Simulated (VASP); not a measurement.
# Ca3CrO (Pm-3m) in VASP: single point with r2SCAN

Aim: the single point of Ca3CrO with r2SCAN.

Everything below comes from runs of VASP 6.6.1. Logs are shortened: lines on timing, memory, paths and dates and some standing lists are left out, and cuts for length are marked.

**1. The crystal as given**

The structure is cubic, space group Pm-3m (No. 221). The conventional cell has a = 4.650 Å, b = 4.650 Å, c = 4.650 Å, α = 90.00°, β = 90.00°, γ = 90.00°. Cr (site symmetry m-3m) has 12 Ca at 3.29 Å as nearest neighbours. Ca (site symmetry 4/mmm) has 2 O at 2.33 Å as nearest neighbours. O (site symmetry m-3m) has 6 Ca at 2.33 Å as nearest neighbours.

The cell was built by a generator and needn't be a form met in nature.

**2. Single point, r2SCAN**

Contents of POSCAR:

```
Ca3CrO
1.0
    4.6504158400      0.0000000000      0.0000000000
    0.0000000000      4.6504158400      0.0000000000
    0.0000000000      0.0000000000      4.6504158400
Cr Ca O
1 3 1
Direct
    0.5000000000      0.5000000000      0.5000000000
    0.5000000000      0.0000000000      0.0000000000
    0.0000000000      0.5000000000      0.0000000000
    0.0000000000      0.0000000000      0.5000000000
    0.0000000000      0.0000000000      0.0000000000
```

Contents of INCAR.step1:

```
SYSTEM = Ca3CrO
ALGO = Normal ; EDIFF = 1E-4
ENCUT = 520 ; GGA = PE
ISMEAR = -5 ; LASPH = .TRUE.
LCHARG = .FALSE. ; LMAXMIX = 4
LREAL = .FALSE. ; LWAVE = .TRUE.
NELM = 100 ; PREC = Accurate
SIGMA = 0.1
```

Contents of INCAR.step2:

```
SYSTEM = Ca3CrO
ALGO = Normal ; EDIFF = 1E-6
ENCUT = 520 ; ISIF = 2
ISMEAR = -1 ; ISTART = 1
LASPH = .TRUE. ; LCHARG = .FALSE.
LMAXMIX = 4 ; LMIXTAU = .TRUE.
LORBIT = 10 ; LREAL = .FALSE.
LWAVE = .FALSE. ; METAGGA = R2SCAN
NELM = 100 ; PREC = Accurate
SIGMA = 0.1
```

Contents of KPOINTS:

```
k-points
0
G
  7 7 7
  0 0 0
```

Potentials or basis: VASP PAW PBE potentials, release 64 (Cr_pv, Ca_sv, O).

The run is started by

```
> cat potpaw_PBE.64/Cr_pv/POTCAR potpaw_PBE.64/Ca_sv/POTCAR potpaw_PBE.64/O/POTCAR > POTCAR
> cp INCAR.step1 INCAR
> mpirun -np 1 vasp_std > vasp.out
> cp INCAR.step2 INCAR
> mpirun -np 1 vasp_std > vasp.out
```

OUTCAR:

```text
SYSTEM = Ca3CrO
   EDIFF = 1E-6
   ENCUT = 520
   ISIF = 2
   ISMEAR = -1
   ISTART = 1
   LASPH = .TRUE.
   LORBIT = 10
   LREAL = .FALSE.
   METAGGA = R2SCAN
   NELM = 100
   PREC = Accurate

 ion  position               nearest neighbor table
   1  0.500  0.500  0.500-
   2  0.500  0.000  0.000-   5 2.33   5 2.33
   3  0.000  0.500  0.000-   5 2.33   5 2.33
   4  0.000  0.000  0.500-   5 2.33   5 2.33
   5  0.000  0.000  0.000-   2 2.33   3 2.33   4 2.33   4 2.33   3 2.33   2 2.33

  LATTYP: Found a simple cubic cell.
 ALAT       =     4.6504158400

  Lattice vectors:

 A1 = (   4.6504158400,   0.0000000000,   0.0000000000)
 A2 = (   0.0000000000,   4.6504158400,   0.0000000000)
 A3 = (   0.0000000000,   0.0000000000,   4.6504158400)

Analysis of symmetry for initial positions (statically):
=====================================================================
 Subroutine PRICEL returns:
 Original cell was already a primitive cell.

 Routine SETGRP: Setting up the symmetry group for a
 simple cubic supercell.

 Subroutine GETGRP returns: Found 48 space group operations
 (whereof 48 operations were pure point group operations)
 out of a pool of 48 trial point group operations.

The static configuration has the point symmetry O_h .

Analysis of symmetry for dynamics (positions and initial velocities):
=====================================================================
 Subroutine PRICEL returns:
 Original cell was already a primitive cell.

 Routine SETGRP: Setting up the symmetry group for a
 simple cubic supercell.

 Subroutine GETGRP returns: Found 48 space group operations
 (whereof 48 operations were pure point group operations)
 out of a pool of 48 trial point group operations.

The dynamic configuration has the point symmetry O_h .

 Subroutine INISYM returns: Found 48 space group operations
 (whereof 48 operations are pure point group operations),
 and found     1 'primitive' translations

----------------------------------------------------------------------------------------

                                     Primitive cell

  volume of cell :     100.5716

  direct lattice vectors                    reciprocal lattice vectors
     4.650415840  0.000000000  0.000000000     0.215034533  0.000000000  0.000000000
     0.000000000  4.650415840  0.000000000     0.000000000  0.215034533  0.000000000
     0.000000000  0.000000000  4.650415840     0.000000000  0.000000000  0.215034533

  length of vectors
     4.650415840  4.650415840  4.650415840     0.215034533  0.215034533  0.215034533

  position of ions in fractional coordinates (direct lattice)
     0.500000000  0.500000000  0.500000000
     0.500000000  0.000000000  0.000000000
     0.000000000  0.500000000  0.000000000
     0.000000000  0.000000000  0.500000000
     0.000000000  0.000000000  0.000000000

  ion indices of the primitive-cell ions
   primitive index   ion index
                 1           1
                 2           2
                 3           3
                 4           4
                 5           5

----------------------------------------------------------------------------------------

 KPOINTS: k-points

Automatic generation of k-mesh.
 Grid dimensions read from file:
 generate k-points for:    7    7    7

 Generating k-lattice:

  Cartesian coordinates                     Fractional coordinates (reciprocal lattice)
     0.030719219  0.000000000  0.000000000     0.142857143  0.000000000  0.000000000
     0.000000000  0.030719219  0.000000000     0.000000000  0.142857143  0.000000000
     0.000000000  0.000000000  0.030719219     0.000000000  0.000000000  0.142857143

  Length of vectors
     0.030719219  0.030719219  0.030719219

  Shift w.r.t. Gamma in fractional coordinates (k-lattice)
     0.000000000  0.000000000  0.000000000

 Subroutine IBZKPT returns following result:
 ===========================================

 Found     20 irreducible k-points:

 Following reciprocal coordinates:
            Coordinates               Weight
  0.000000  0.000000  0.000000      1.000000
  0.142857  0.000000  0.000000      6.000000
  0.285714  0.000000  0.000000      6.000000
  0.428571  0.000000  0.000000      6.000000
  0.142857  0.142857  0.000000     12.000000
  0.285714  0.142857  0.000000     24.000000
[... 12 lines left out ...]
  0.428571  0.428571  0.285714     24.000000
  0.428571  0.428571  0.428571      8.000000
   k-points           NKPTS =     20   k-points in BZ     NKDIM =     20   number of bands    NBANDS=     28
   number of dos      NEDOS =    301   number of ions     NIONS =      5
   total plane-waves  NPLWV =  46656
   dimension x,y,z NGX =    36 NGY =   36 NGZ =   36
   dimension x,y,z NGXF=    72 NGYF=   72 NGZF=   72
   ions per type =               1   3   1
   NGX,Y,Z   is equivalent  to a cutoff of  12.87, 12.87, 12.87 a.u.
   NGXF,Y,Z  is equivalent  to a cutoff of  25.74, 25.74, 25.74 a.u.
 SYSTEM =  Ca3CrO
   PREC   = accura    normal or accurate (medium, high low for compatibility)
   ISTART =      1    job   : 0-new  1-cont  2-samecut
   ICHARG =      0    charge: 1-file 2-atom 10-const
   ISPIN  =      1    spin polarized calculation?
   LNONCOLLINEAR =      F non collinear calculations
   LSORBIT =      F    spin-orbit coupling
   LASPH  =      T    aspherical Exc in radial PAW
   ENCUT  =  520.0 eV  38.22 Ry    6.18 a.u.   8.65  8.65  8.65*2*pi/ulx,y,z
   NELM   =    100;   NELMIN=  2; NELMDL=  0     # of ELM steps
   EDIFF  = 0.1E-05   stopping-criterion for ELM
   LREAL  =      F    real-space projection
   EDIFFG = 0.1E-04   stopping-criterion for IOM
   NSW    =      0    number of steps for IOM
   IBRION =     -1    ionic relax: 0-MD 1-quasi-New 2-CG
   NFREE  =      0    steps in history (QN), initial steepest desc. (CG)
   ISIF   =      2    stress and relaxation
   ISYM   =      2    0-nonsym 1-usesym 2-fastsym
   POTIM  = 0.5000    time-step for ionic-motion
   TEBEG  =    0.0;   TEEND  =   0.0 temperature during run
   PSTRESS=    0.0 pullay stress
   NELECT =      48.0000    total number of electrons
   NUPDOWN=      -1.0000    fix difference up-down
   EMIN   =  10.00;   EMAX   =-10.00  energy-range for DOS
   EFERMI =   0.00;   METHOD = LEGACY
   ISMEAR =    -1;   SIGMA  =   0.10  broadening in eV -4-tet -1-fermi 0-gaus
   EFERMI_NEDOS =   21; number of points for ismear=-14 and -15
   IALGO  =     38    algorithm
   IMIX   =      4    mixing-type and parameters
     AMIX     =   0.40;   BMIX     =  1.00
     AMIX_MAG =   1.60;   BMIX_MAG =  1.00
  volume/ion in A,a.u.               =      20.11       135.74
  Fermi-wavevector in a.u.,A,eV,Ry     =   1.279372  2.417662 22.269911  1.636792
  Thomas-Fermi vector in A             =   2.411861
   LORBIT       =     10    0 simple, 1 ext, 2 COOP (PROOUT), +10 PAW based schemes
   METAGGA = R2SCAN    functional components
   LHFCALC =     F    Hartree Fock is set to
   AEXX    =    0.0000 exact exchange contribution
   IVDW    =     0    specifies the selected vdW correction
   LEPSILON=     F    determine dielectric tensor
   LRPA    =     F    only Hartree local field effects (RPA)
 non-spin polarized calculation
  energy-cutoff  :      520.00
  volume of cell :      100.57
 maximum number of plane-waves:      2726
 NGX is ok and might be reduce to    36

 number of electron      48.0000017 magnetization

 Free energy of the ion-electron system (eV)
  ---------------------------------------------------
  ext. energy  EPLUGINS =         0.00000000
  ---------------------------------------------------
  free energy    TOTEN  =       -43.98905014 eV

  energy without entropy =      -43.65228395  energy(sigma->0) =      -43.82066705

 E-fermi :   4.3407     XC(G=0): -10.5186

 val. band max:        4.3395471535   @ k =   0.4286   0.1429   0.0000
 cond. band min:       4.3460880988   @ k =   0.4286   0.4286   0.1429
 fundamental gap:      0.0065409453
 Fermi energy:         4.3406958461

 k-point     1 :       0.0000    0.0000    0.0000
  band No.  band energies     occupation
      1     -39.5473      2.00000
      2     -39.5473      2.00000
      3     -39.5472      2.00000
      4     -37.7998      2.00000
      5     -37.6634      2.00000
      6     -37.6634      2.00000
[... 20 lines left out ...]
     27       6.7947      0.00000
     28       6.7947      0.00000

 k-point     2 :       0.1429    0.0000    0.0000
  band No.  band energies     occupation
      1     -39.5475      2.00000
      2     -39.5473      2.00000
      3     -39.5472      2.00000
      4     -37.7936      2.00000
      5     -37.6691      2.00000
      6     -37.6633      2.00000
[... 20 lines left out ...]
     27       6.5644      0.00000
     28       6.5645      0.00000

 k-point     3 :       0.2857    0.0000    0.0000
  band No.  band energies     occupation
      1     -39.5480      2.00000
      2     -39.5473      2.00000
      3     -39.5471      2.00000
      4     -37.7769      2.00000
      5     -37.6847      2.00000
      6     -37.6631      2.00000
[... 20 lines left out ...]
     27       6.1108      0.00000
     28       6.1108      0.00000

 k-point     4 :       0.4286    0.0000    0.0000
  band No.  band energies     occupation
      1     -39.5484      2.00000
      2     -39.5473      2.00000
      3     -39.5471      2.00000
      4     -37.7574      2.00000
      5     -37.7033      2.00000
      6     -37.6630      2.00000
[... 454 lines left out ...]
     27       5.3416      0.00009
     28       5.6150      0.00001

 k-point    19 :       0.4286    0.4286    0.2857
  band No.  band energies     occupation
      1     -39.5478      2.00000
      2     -39.5478      2.00000
      3     -39.5474      2.00000
      4     -37.7167      2.00000
      5     -37.7041      2.00000
      6     -37.6989      2.00000
[... 20 lines left out ...]
     27       5.2047      0.00035
     28       5.5350      0.00001

 k-point    20 :       0.4286    0.4286    0.4286
  band No.  band energies     occupation
      1     -39.5477      2.00000
      2     -39.5476      2.00000
      3     -39.5475      2.00000
      4     -37.7107      2.00000
      5     -37.7040      2.00000
      6     -37.7040      2.00000
[... 20 lines left out ...]
     27       5.2480      0.00023
     28       5.2480      0.00023

------------------------ aborting loop because EDIFF is reached ----------------------------------------

  FORCE on cell =-STRESS in cart. coord.  units (eV):
  Direction    XX          YY          ZZ          XY          YZ          ZX
  --------------------------------------------------------------------------------------
  -------------------------------------------------------------------------------------
  Total        3.4245617      3.4245617      3.4245617      0.0000000      0.0000000     -0.0000000
  in kB       54.5557103     54.5557103     54.5557103      0.0000000      0.0000000     -0.0000000
  external PRESSURE =      54.5557103 kB  Pullay stress =       0.0000000 kB

 VOLUME and BASIS-vectors are now :
 -----------------------------------------------------------------------------
  energy-cutoff  :      520.00
  volume of cell :      100.57
      direct lattice vectors                 reciprocal lattice vectors
     4.650415840  0.000000000  0.000000000     0.215034533  0.000000000  0.000000000
     0.000000000  4.650415840  0.000000000     0.000000000  0.215034533  0.000000000
     0.000000000  0.000000000  4.650415840     0.000000000  0.000000000  0.215034533

 POSITION                                       TOTAL-FORCE (eV/Angst)
 -----------------------------------------------------------------------------------
      2.32521      2.32521      2.32521         0.000000      0.000000      0.000000
      2.32521      0.00000      0.00000         0.000000      0.000000      0.000000
      0.00000      2.32521      0.00000         0.000000      0.000000      0.000000
      0.00000      0.00000      2.32521         0.000000      0.000000      0.000000
      0.00000      0.00000      0.00000         0.000000      0.000000      0.000000
 -----------------------------------------------------------------------------------
    total drift:                                0.000000      0.000000     -0.000000

  FREE ENERGIE OF THE ION-ELECTRON SYSTEM (eV)
  ---------------------------------------------------
  free  energy   TOTEN  =       -43.9890501441 eV

  energy  without entropy=      -43.6522839464  energy(sigma->0) =      -43.82066705

 total charge

# of ion       s       p       d       tot
------------------------------------------
    1        0.586   6.095   4.093  10.774
    2        2.067   5.860   0.307   8.234
    3        2.067   5.860   0.307   8.234
    4        2.067   5.860   0.307   8.234
    5        1.561   3.517   0.000   5.078
--------------------------------------------------
tot          8.349  27.193   5.013  40.555
```

Wall time 2.3 min (1 thread of Intel Xeon Platinum 8488C (Sapphire Rapids), shared host); peak memory 0.24 GiB.

What came out:

```yaml
Free_energy: -43.9891 eV
Pressure: 5.5 GPa
Band_gap_on_the_k_mesh: none (metal or under the smearing width)
Valence_electrons_inside_the_program's_atomic_spheres: Cr 10.77; Ca 8.23; O 5.08
```

Caveat: the PAW data sets were made with another functional, which shifts forces and pressure a little; the run has no spin polarisation; semilocal functionals often make such compounds metallic where correlation or magnetic order opens a gap, which also shifts bond lengths.
